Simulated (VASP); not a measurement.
Calculation: RPBE GGA, VASP's PBE PAW potentials (set 64) (plane waves; VASP).

The input files of a VASP run:

INCAR:
```
ALGO  =  Normal
EDIFF  =  1E-7
ENCUT  =  520
GGA  =  RP
ISIF  =  2
ISMEAR  =  -5
LASPH  =  T
LCHARG  =  T
LEFG  =  T
LMAXMIX  =  4
LORBIT  =  11
LREAL  =  F
LWAVE  =  F
NEDOS  =  601
NELM  =  100
PREC  =  Accurate
SYSTEM  =  Ag2O
```

File KPOINTS:
```
K-points
0
Gamma
7 7 7
```

### POSCAR
```
Ag2O
1
    4.8960279026     0.0000000000     0.0000000000
    0.0000000000     4.8960279026     0.0000000000
    0.0000000000     0.0000000000     4.8960279026
Ag O
4 2
Direct
  0.7500000000   0.2500000000   0.7500000000
  0.2500000000   0.7500000000   0.7500000000
  0.7500000000   0.7500000000   0.2500000000
  0.2500000000   0.2500000000   0.2500000000
  0.0000000000   0.0000000000   0.0000000000
  0.5000000000   0.5000000000   0.5000000000
```

POTCAR, in this order: Ag O (PBE.64 set). Program: vasp_std.

**Question.** What will the output report for the number of irreducible k-points (NKPTS), largest plane-wave count, number of space-group operations, FFT grid (NGX, NGY, NGZ)?

**Answer.** 
```
Item                                          Result
--------------------------------------  ------------
number of irreducible k-points (NKPTS)            20
largest plane-wave count                        3173
number of space-group operations                  48
FFT grid (NGX, NGY, NGZ)                36 × 36 × 36
```

The compound is Ag2O in the cuprite structure. It was relaxed first, which changed the volume by +11 %.
